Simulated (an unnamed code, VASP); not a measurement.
## MgIBr in VASP and in the unnamed code

```
Mg Br I
1.0
     4.19204    0.00000    0.00000
    -2.09602    3.45753    0.00000
     0.00000    0.00000   32.00000
Mg Br I
1 1 1
Direct
  0.00000 0.00000 0.50299
  0.33333 0.66667 0.54832
  0.66667 0.33333 0.44869
```

Change from the starting cell: strain along x +0.050, atoms relaxed.

Alike in both runs: task relaxation of the atoms; functional PBE; dispersion D3(BJ); k mesh 9 × 9 × 1; occupations gaussian, width 0.02 eV; no spin polarisation.

|  | VASP | unnamed code |
| --- | --- | --- |
| version | VASP 6.6.1 | unnamed code |
| potentials or method | VASP PAW PBE potentials, release 64 (Mg, Br, I) | scalar-relativistic, plane waves, PAW |
| plane-wave cutoff (eV) | 520 | 420 |
| valence electrons in the cell | 16 | 34 |

|  | VASP | unnamed code | unnamed code less VASP |
| --- | --- | --- | --- |
| gap on the k mesh at the Fermi level, each at its own relaxed structure (eV) | 3.50 | 3.50 | +0.005 |
| energy change over the relaxation (meV/atom) | -2 | -2 | +0.3 |

The two sets of potentials don't hold the same shells in valence. The unnamed code warned: «stress_scf_threshold_loose».

Caveats: spin-orbit coupling is left out, which moves the levels of the heavy elements.
